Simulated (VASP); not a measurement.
Here is the system:

```
CELL_PARAMETERS angstrom
      1.45061     0.83751     2.36881
     -1.45061     0.83751     2.36881
      0.00000    -1.67501     2.36881
ATOMIC_POSITIONS crystal
  Mn 0.75002 0.75002 0.75002
  N  0.24998 0.24998 0.24998
```
Starting moments (μB, in the order of the record's atoms Mn N): 2.5 0.0.

These are PBEsol GGA, VASP's PBE PAW potentials (set 64) (plane waves; VASP 6.6.1) values and carry that method's errors. Run with 600 eV cut-off, 14×14×14 Γ-centred mesh, first-order Methfessel-Paxton smearing of 0.10 eV, potentials Mn_pv N.

The moments were started parallel, and other spin orders were not tried in this run.

Give the stress tensor in GPa (positive for a compressed cell).

```
-10.00    0.00    0.00
  0.00  -10.00    0.00
  0.00    0.00  -10.00
```
The pressure is its mean diagonal, -10.00 GPa.

The structure was generated: MnN was put into the alpha-GeTe type (R3m), which need not be its known phase. This cell was strained or had an atom moved on purpose.
